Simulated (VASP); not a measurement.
Input:

```xyz
1
Lattice="0.0000 1.9163 1.9163 1.9115 0.0048 1.9115 1.9115 1.9115 0.0048" Properties=species:S:1:pos:R:3 pbc="T T T"
Rh     0.0000     0.0000     0.0000
```

Computed with PBE GGA, VASP's PBE PAW potentials (set 64) (plane waves; VASP). Run with 480 eV cut-off, 16×16×16 Γ-centred mesh, first-order Methfessel-Paxton smearing of 0.10 eV, potentials Rh_pv.

Q: Give the stress tensor in GPa (positive for a compressed cell).

A: 
```
 1.49   0.00   0.00
 0.00   1.50  -0.95
 0.00  -0.95   1.50
```
The pressure is its mean diagonal, 1.49 GPa.

The compound is Rh in the fcc structure. This cell was strained or had an atom moved on purpose.
